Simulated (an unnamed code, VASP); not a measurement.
# Cross-check of WS2 between VASP and the unnamed code, part 2 of 3

Aim: how closely do two programs agree when they are given the same cell, functional and k mesh? The cell is taken from a series of runs on this material, whose earlier steps may have relaxed, scaled, displaced or heated it; both programs get it as it stands.

VASP 6.6.1 and the unnamed code.

So far: The starting structure; the unnamed code: zone-centre phonons, PBEsol, pair 1.

### Step 3. VASP: zone-centre phonons, PBEsol, pair 1

Level of this step: PBEsol, no spin polarisation; plane waves and PAW (W, S) (VASP).

The same cell, functional, mesh and smearing now go to VASP, with its own data sets.

Lines of VASP's logs that name or quote its potential files are left out.

The input, INCAR:

```
SYSTEM = WS2
PREC = Accurate
ENCUT = 600
EDIFF = 1E-08
NELM = 120
ISMEAR = 1
SIGMA = 0.2
LREAL = .FALSE.
ALGO = Normal
GGA = PS
NBANDS = 15
LASPH = .TRUE.
LORBIT = 11
LWAVE = .FALSE.
LCHARG = .FALSE.
ISIF = 2
IBRION = 8
GGA_COMPAT = .FALSE.
NELMDL = -8
KPAR = 2
```

The input, POSCAR:

```
WS2
1.0
    3.2386715586      0.0000000000      0.0000000000
   -1.6193357793      2.8047718443      0.0000000000
    0.0000000000      0.0000000000     29.5040000000
W S
1 2
Direct
    0.0000000000      0.0000000000      0.3389370933
    0.3333333333      0.6666666667      0.3910457271
    0.6666666667      0.3333333333      0.2868284595
```

The input, KPOINTS:

```
Automatic mesh
0
Gamma
15 15 1
0 0 0
```

The projector-augmented-wave data sets are W and S (PBE family, release 64).

Run with:

```
$ mpirun -np 2 vasp_std
```

Numbers of over 12 decimals in the logs are rounded to 6 here.

What it wrote:

```text
[banner, memory and clock lines left out]
running    2 mpi-ranks, on    1 nodes
 distrk:  each k-point on    1 cores,    2 groups
 distr:  one band on    1 cores,    1 groups

 POSCAR found type information on POSCAR W S
 POSCAR found :  2 types and       3 ions
|                                                                             |
|               ----> ADVICE to this user running VASP <----                  |
|                                                                             |
|     You enforced a specific xc type in the INCAR file but a different       |
|     [... a line on the potential file left out ...]
|     I HOPE YOU KNOW WHAT YOU ARE DOING!                                     |
|                                                                             |

 LDA part: xc-table for (Slater+PW92), standard interpolation
 POSCAR, INCAR and KPOINTS ok, starting setup
 FFT: planning ... GRIDC
 FFT: planning ... GRID_SOFT
 FFT: planning ... GRID
 WAVECAR not read
 entering main loop
       N       E                     dE             d eps       ncg     rms          rms(c)
DAV:   1     0.143635006064E+03    0.14364E+03   -0.60561E+03   810   0.941E+02
DAV:   2    -0.657379983482E+01   -0.15021E+03   -0.14072E+03  1452   0.167E+02
DAV:   3    -0.254563500159E+02   -0.18883E+02   -0.18688E+02  1139   0.737E+01
DAV:   4    -0.258683590553E+02   -0.41201E+00   -0.40712E+00  1127   0.136E+01
DAV:   5    -0.258783421261E+02   -0.99831E-02   -0.99795E-02  1107   0.203E+00
DAV:   6    -0.258787494588E+02   -0.40733E-03   -0.40732E-03  1170   0.415E-01
DAV:   7    -0.258787606501E+02   -0.11191E-04   -0.11191E-04  1156   0.650E-02
DAV:   8    -0.258787612377E+02   -0.58761E-06   -0.58756E-06  1191   0.143E-02    0.263E+01
DAV:   9    -0.246004589878E+02    0.12783E+01   -0.40078E+00  1236   0.142E+01    0.116E+01
DAV:  10    -0.244794057475E+02    0.12105E+00   -0.16123E+00  1029   0.978E+00    0.627E+00
DAV:  11    -0.243467718520E+02    0.13263E+00   -0.24279E-01  1029   0.419E+00    0.939E-01
DAV:  12    -0.243465732675E+02    0.19858E-03   -0.42378E-02  1118   0.137E+00    0.401E-01
DAV:  13    -0.243448256441E+02    0.17476E-02   -0.65439E-03  1083   0.603E-01    0.204E-01
DAV:  14    -0.243447283047E+02    0.97339E-04   -0.77413E-04  1069   0.220E-01    0.771E-02
[...]
DAV:  24    -0.243449420002E+02   -0.39332E-05   -0.13436E-07  1058   0.116E-03    0.375E-04
DAV:  25    -0.243449432391E+02   -0.12389E-05   -0.14641E-08   959   0.495E-04    0.180E-04
DAV:  26    -0.243449441597E+02   -0.92058E-06   -0.13826E-08   854   0.395E-04    0.141E-04
DAV:  27    -0.243449444450E+02   -0.28528E-06   -0.29060E-09   867   0.218E-04    0.142E-04
DAV:  28    -0.243449445106E+02   -0.65686E-07    0.37356E-10   867   0.100E-04    0.693E-05
DAV:  29    -0.243449445236E+02   -0.12976E-07    0.83930E-10   825   0.434E-05    0.506E-05
DAV:  30    -0.243449445400E+02   -0.16331E-07    0.78551E-10   678   0.586E-05    0.150E-05
DAV:  31    -0.243449445430E+02   -0.30743E-08    0.88656E-10   734   0.368E-05
   1 F= -.24344945E+02 E0= -.24346018E+02  d E =0.321972E-02
 Linear response reoptimize wavefunctions to high precision
DAV:   1    -0.243449445432E+02   -0.19691E-09    0.91136E-10   783   0.106E-05
DAV:   2    -0.243449445432E+02    0.32742E-10    0.91987E-10   755   0.454E-06
 Linear response DOF=           4
 Linear response progress:
  Degree of freedom:   1/  4
       N       E                     dE             d eps       ncg     rms          rms(c)
RMM:   1    -0.112674021458E+00   -0.11267E+00   -0.99937E-02  3643   0.180E+00
RMM:   2    -0.109316638217E+00    0.33574E-02   -0.34867E-03  3107   0.378E-01    0.134E-01
RMM:   3    -0.108930508337E+00    0.38613E-03   -0.30268E-04  3119   0.910E-02    0.765E-02
RMM:   4    -0.108860821784E+00    0.69687E-04   -0.26958E-04  3067   0.983E-02    0.107E-02
RMM:   5    -0.108880490542E+00   -0.19669E-04   -0.95944E-06  3400   0.151E-02    0.317E-03
RMM:   6    -0.108887791474E+00   -0.73009E-05    0.32077E-06  3331   0.315E-03    0.955E-04
RMM:   7    -0.108889314423E+00   -0.15229E-05   -0.10461E-06  3450   0.104E-03    0.394E-04
RMM:   8    -0.108889015694E+00    0.29873E-06    0.27378E-07  3464   0.648E-04    0.103E-04
RMM:   9    -0.108888894712E+00    0.12098E-06    0.13622E-08  3451   0.208E-04    0.518E-05
RMM:  10    -0.108888750642E+00    0.14407E-06    0.73684E-08  3488   0.730E-05    0.958E-06
RMM:  11    -0.108888765531E+00   -0.14888E-07    0.44077E-08  3608   0.185E-05    0.336E-06
RMM:  12    -0.108888777624E+00   -0.12094E-07   -0.41177E-09  3455   0.795E-06    0.101E-06
RMM:  13    -0.108888780843E+00   -0.32190E-08    0.37902E-09  3282   0.327E-06    0.272E-07
 first order change of Fermi-energy   0.90668E-03
 force on displaced ion       1 direction 1 :  -9.293   0.000   0.000
 Linear response progress:
  Degree of freedom:   2/  4
       N       E                     dE             d eps       ncg     rms          rms(c)
RMM:   1    -0.165127167391E+00   -0.16513E+00   -0.12052E-01  1758   0.201E+00
RMM:   2    -0.154050667109E+00    0.11077E-01   -0.68935E-03  1296   0.557E-01    0.205E-01
RMM:   3    -0.153221425343E+00    0.82924E-03   -0.67804E-04  1345   0.149E-01    0.118E-01
RMM:   4    -0.153061032448E+00    0.16039E-03   -0.60076E-04  1330   0.135E-01    0.342E-02
RMM:   5    -0.153148833852E+00   -0.87801E-04   -0.16410E-05  1400   0.240E-02    0.162E-02
RMM:   6    -0.153203501105E+00   -0.54667E-04   -0.87328E-06  1375   0.161E-02    0.644E-03
RMM:   7    -0.153186716150E+00    0.16785E-04   -0.32534E-07  1426   0.370E-03    0.226E-03
RMM:   8    -0.153187379274E+00   -0.66312E-06   -0.60358E-08  1420   0.888E-04    0.111E-03
RMM:   9    -0.153187952770E+00   -0.57350E-06   -0.96982E-09  1424   0.745E-04    0.185E-04
RMM:  10    -0.153187329296E+00    0.62347E-06   -0.13992E-08  1445   0.222E-04    0.117E-04
RMM:  11    -0.153187192875E+00    0.13642E-06   -0.38772E-08  1434   0.359E-04    0.792E-05
RMM:  12    -0.153187167467E+00    0.25408E-07   -0.71233E-08  1501   0.116E-04    0.385E-05
RMM:  13    -0.153187298515E+00   -0.13105E-06   -0.90408E-08  1517   0.194E-04    0.240E-05
RMM:  14    -0.153187261953E+00    0.36562E-07   -0.16109E-07  1540   0.577E-05    0.132E-05
RMM:  15    -0.153187226921E+00    0.35031E-07   -0.60864E-08  1581   0.763E-05    0.613E-06
RMM:  16    -0.153187226267E+00    0.65414E-09   -0.66754E-08  1574   0.315E-05    0.413E-06
 first order change of Fermi-energy  -0.41450E-02
 force on displaced ion       1 direction 3 :  -0.000   0.000 -24.887
 Linear response progress:
  Degree of freedom:   3/  4
       N       E                     dE             d eps       ncg     rms          rms(c)
RMM:   1    -0.948183071743E-01   -0.94818E-01    0.10034E-02  8168   0.209E+00
RMM:   2    -0.941195820644E-01    0.69873E-03   -0.24408E-03  5542   0.386E-01    0.130E-01
RMM:   3    -0.943691994279E-01   -0.24962E-03   -0.16782E-04  5510   0.764E-02    0.730E-02
RMM:   4    -0.946887250084E-01   -0.31953E-03   -0.95548E-05  5707   0.523E-02    0.136E-02
RMM:   5    -0.946290572109E-01    0.59668E-04   -0.55031E-06  6038   0.130E-02    0.485E-03
RMM:   6    -0.946117728367E-01    0.17284E-04   -0.12788E-07  6134   0.343E-03    0.274E-03
RMM:   7    -0.946217264801E-01   -0.99536E-05    0.39186E-07  6001   0.142E-03    0.634E-04
RMM:   8    -0.946212602126E-01    0.46627E-06    0.55872E-07  6306   0.346E-04    0.235E-04
RMM:   9    -0.946208767152E-01    0.38350E-06    0.31028E-08  6316   0.760E-05    0.141E-04
RMM:  10    -0.946203947067E-01    0.48201E-06   -0.85472E-10  6036   0.666E-05    0.202E-05
RMM:  11    -0.946204703503E-01   -0.75644E-07   -0.39752E-08  6368   0.169E-05    0.465E-06
RMM:  12    -0.946204654042E-01    0.49461E-08    0.17039E-08  6169   0.706E-06    0.183E-06
 first order change of Fermi-energy   0.17556E-03
 force on displaced ion       2 direction 1 :  -6.805  -0.010  -0.003
 Linear response progress:
  Degree of freedom:   4/  4
       N       E                     dE             d eps       ncg     rms          rms(c)
RMM:   1    -0.157879368262E+00   -0.15788E+00    0.19180E-02  1929   0.216E+00
RMM:   2    -0.154891403194E+00    0.29880E-02   -0.35030E-03  1321   0.438E-01    0.336E-01
RMM:   3    -0.154896978312E+00   -0.55751E-05   -0.43443E-04  1363   0.125E-01    0.238E-01
RMM:   4    -0.155105432405E+00   -0.20845E-03   -0.32915E-04  1358   0.860E-02    0.591E-02
RMM:   5    -0.155065884280E+00    0.39548E-04   -0.13308E-04  1351   0.569E-02    0.206E-02
RMM:   6    -0.155043380757E+00    0.22504E-04   -0.48302E-06  1403   0.130E-02    0.521E-03
RMM:   7    -0.155038293474E+00    0.50873E-05   -0.26767E-07  1449   0.285E-03    0.295E-03
RMM:   8    -0.155040381453E+00   -0.20880E-05   -0.34185E-08  1421   0.778E-04    0.150E-03
RMM:   9    -0.155042994494E+00   -0.26130E-05   -0.24679E-08  1427   0.565E-04    0.222E-04
RMM:  10    -0.155042710741E+00    0.28375E-06   -0.28079E-08  1470   0.176E-04    0.155E-04
RMM:  11    -0.155042773712E+00   -0.62971E-07   -0.43975E-08  1456   0.111E-04    0.239E-05
RMM:  12    -0.155043003815E+00   -0.23010E-06    0.24611E-08  1468   0.386E-05    0.151E-05
RMM:  13    -0.155043436910E+00   -0.43309E-06    0.65239E-09  1532   0.884E-05    0.185E-05
RMM:  14    -0.155043559805E+00   -0.12290E-06    0.18146E-08  1552   0.352E-05    0.808E-06
RMM:  15    -0.155043708558E+00   -0.14875E-06    0.13909E-08  1549   0.316E-05    0.712E-06
RMM:  16    -0.155043706221E+00    0.23366E-08    0.52233E-08  1538   0.163E-05    0.248E-06
 first order change of Fermi-energy  -0.28399E+00
 force on displaced ion       2 direction 3 :  -0.000   0.000 -14.408
 Linear response finished
```

OUTCAR, selected parts (step 3):

```text
ion  position               nearest neighbor table
   1  0.000  0.000  0.339-   3 2.42   2 2.42   3 2.42   2 2.42   3 2.42   2 2.42
   2  0.333  0.667  0.391-   1 2.42   1 2.42   1 2.42
   3  0.667  0.333  0.287-   1 2.42   1 2.42   1 2.42

  LATTYP: Found a hexagonal cell.
 ALAT       =     3.2386715586
 C/A-ratio  =     9.1099080182

 Subroutine GETGRP returns: Found 12 space group operations
 (whereof  6 operations were pure point group operations)

The static configuration has the point symmetry C_3v.
 The point group associated with its full space group is D_3d.

 Found     27 irreducible k-points:

   k-points           NKPTS =     27   k-points in BZ     NKDIM =     27   number of bands    NBANDS=     15

   dimension x,y,z NGX =    28 NGY =   28 NGZ =  240
   dimension x,y,z NGXF=    56 NGYF=   56 NGZF=  480

   ENCUT  =  600.0 eV  44.10 Ry    6.64 a.u.   6.47  6.47 58.93*2*pi/ulx,y,z

   NELECT =      18.0000    total number of electrons

 k-points in reciprocal lattice and weights: Automatic mesh
   0.00000000  0.00000000  0.00000000       0.004
   0.06666667 -0.00000000  0.00000000       0.027
   0.13333333  0.00000000  0.00000000       0.027
   0.20000000 -0.00000000  0.00000000       0.027
   0.26666667  0.00000000  0.00000000       0.027
   0.33333333 -0.00000000  0.00000000       0.027
   0.40000000 -0.00000000  0.00000000       0.027
   0.46666667 -0.00000000  0.00000000       0.027
   0.06666667  0.06666667  0.00000000       0.027
[...]
0.33333333  0.26666667  0.00000000       0.053
   0.33333333  0.33333333  0.00000000       0.009

 average (electrostatic) potential at core
       1 -48.9890       2 -94.8811       3 -94.8811

  Total       -1.6719956     -1.6719956     -0.0771502      0.0000000      0.0000000      0.0000000
  in kB       -9.9954041     -9.9954041     -0.4612137      0.0000000      0.0000000      0.0000000
  external PRESSURE =      -6.8173407 kB  Pullay stress =       0.0000000 kB

  energy-cutoff  :      600.00
  volume of cell :      268.01
      direct lattice vectors                 reciprocal lattice vectors
     3.238671559  0.000000000  0.000000000     0.308768574  0.178267620  0.000000000
    -1.619335779  2.804771844  0.000000000     0.000000000  0.356535239  0.000000000
     0.000000000  0.000000000 29.504000000     0.000000000  0.000000000  0.033893709

 POSITION                                       TOTAL-FORCE (eV/Angst)
 -----------------------------------------------------------------------------------
      0.00000      0.00000     10.00000        -0.000000      0.000000      0.000000
     -0.00000      1.86985     11.53741         0.000000      0.000000     -0.022567
      1.61934      0.93492      8.46259        -0.000000      0.000000      0.022567
 -----------------------------------------------------------------------------------
    total drift:                               -0.000000      0.000000     -0.000002

 Eigenvectors and eigenvalues of the dynamical matrix
 ----------------------------------------------------

   1 f  =   11.304773 THz    71.029987 2PiTHz  377.086654 cm-1    46.752765 meV
             X         Y         Z           dx          dy          dz
      0.000000  0.000000 10.000000    -0.000000    0.000000   -0.508800
     -0.000000  1.869848 11.537413    -0.000000    0.000000    0.608737
      1.619336  0.934924  8.462587     0.000000   -0.000000    0.608737

   2 f  =   11.176321 THz    70.222893 2PiTHz  372.801927 cm-1    46.221527 meV
             X         Y         Z           dx          dy          dz
      0.000000  0.000000 10.000000    -0.000000   -0.000000   -0.000000
     -0.000000  1.869848 11.537413    -0.000000    0.000000    0.707107
      1.619336  0.934924  8.462587     0.000000   -0.000000   -0.707107

   3 f  =    8.271390 THz    51.970676 2PiTHz  275.903873 cm-1    34.207705 meV
             X         Y         Z           dx          dy          dz
      0.000000  0.000000 10.000000    -0.000000   -0.000000    0.000000
     -0.000000  1.869848 11.537413    -0.000002   -0.707107    0.000000
      1.619336  0.934924  8.462587     0.000002    0.707107    0.000000

   4 f  =    8.271390 THz    51.970676 2PiTHz  275.903873 cm-1    34.207705 meV
             X         Y         Z           dx          dy          dz
      0.000000  0.000000 10.000000    -0.000000   -0.000000    0.000000
     -0.000000  1.869848 11.537413    -0.707107    0.000002   -0.000000
      1.619336  0.934924  8.462587     0.707107   -0.000002    0.000000

   5 f  =    6.904296 THz    43.380972 2PiTHz  230.302528 cm-1    28.553861 meV
             X         Y         Z           dx          dy          dz
      0.000000  0.000000 10.000000    -0.000002   -0.509065    0.000000
     -0.000000  1.869848 11.537413     0.000002    0.608627    0.000000
      1.619336  0.934924  8.462587     0.000002    0.608627    0.000000

   6 f  =    6.904296 THz    43.380972 2PiTHz  230.302528 cm-1    28.553861 meV
             X         Y         Z           dx          dy          dz
      0.000000  0.000000 10.000000     0.509065   -0.000002   -0.000000
     -0.000000  1.869848 11.537413    -0.608627    0.000002    0.000000
      1.619336  0.934924  8.462587    -0.608627    0.000002   -0.000000

   7 f/i=    0.003385 THz     0.021266 2PiTHz    0.112898 cm-1     0.013998 meV
             X         Y         Z           dx          dy          dz
      0.000000  0.000000 10.000000     0.000000    0.000000    0.860885
     -0.000000  1.869848 11.537413     0.000000    0.000000    0.359776
      1.619336  0.934924  8.462587     0.000000    0.000000    0.359776

   8 f/i=    0.004190 THz     0.026324 2PiTHz    0.139750 cm-1     0.017327 meV
             X         Y         Z           dx          dy          dz
      0.000000  0.000000 10.000000     0.152920    0.847035   -0.000000
     -0.000000  1.869848 11.537413     0.063953    0.354237   -0.000000
      1.619336  0.934924  8.462587     0.063953    0.354237   -0.000000

   9 f/i=    0.004190 THz     0.026324 2PiTHz    0.139750 cm-1     0.017327 meV
             X         Y         Z           dx          dy          dz
      0.000000  0.000000 10.000000    -0.847035    0.152920   -0.000000
     -0.000000  1.869848 11.537413    -0.354237    0.063953   -0.000000
      1.619336  0.934924  8.462587    -0.354237    0.063953   -0.000000

 ELASTIC MODULI CONTR FROM IONIC RELAXATION (kBar)
 Direction    XX          YY          ZZ          XY          YZ          ZX
 --------------------------------------------------------------------------------
 XX        -195.5677   -109.7772   -266.1875      0.0000    106.4810     -0.0000
 YY        -109.7772   -195.5677   -266.1875     -0.0000   -106.4810      0.0000
 ZZ        -266.1875   -266.1875   -464.1031      0.0000     -0.0000     -0.0000
 XY           0.0000     -0.0000      0.0000    -42.8953     -0.0000     97.3884
 YZ         106.4810   -106.4810     -0.0000     -0.0000   -264.3227      0.0000
 ZX          -0.0000      0.0000     -0.0000     97.3884      0.0000   -221.1083
 --------------------------------------------------------------------------------
```

This run has no spin polarisation, so a moment on W, if there is one, isn't seen.

### Step 4. Differences

Known differences besides the potentials themselves: the unnamed code cuts the interaction across the vacuum, VASP repeats the sheet without a dipole correction; the data sets hold 26 valence electrons in the unnamed code (on its PAW soft_1 files) and 18 in VASP; the cutoff is 420 eV in the unnamed code and 600 eV in VASP; the unnamed code makes its cores anew for this functional, VASP keeps those of its PBE data sets. Total energies have different zeros and are not compared.

Both answers:

```
                  quantity  unnamed  VASP  difference
optical mode 1 to 2 (cm⁻¹)   229.2  230.3     -0.50 %
optical mode 3 to 4 (cm⁻¹)   273.8  275.9     -0.76 %
     optical mode 5 (cm⁻¹)   368.4  372.8     -1.18 %
     optical mode 6 (cm⁻¹)   375.2  377.1     -0.51 %
```

Modes are paired by rising frequency, not by their patterns, so a pair may set unlike modes beside each other; they are those without the splitting of longitudinal modes. Where the cell holds vacuum, a pressure given here is an average over it and none of the material.

(Continued in part 3 of 3.)

[Lines on the potential files, build, host, timing and source positions are cut from VASP's logs without a mark.]

[Logs are printed without paths, hosts, clocks, repeated set-up lines and the standing remarks that a program may print on its own settings, such as how far it seeks lower states.]

[Hosts, paths, dates, database ids (printed as entryN), source tags and the programs' standing remarks are cut or masked in the printed files.]

[VASP runs that did not converge can be left out without a line of their own.]
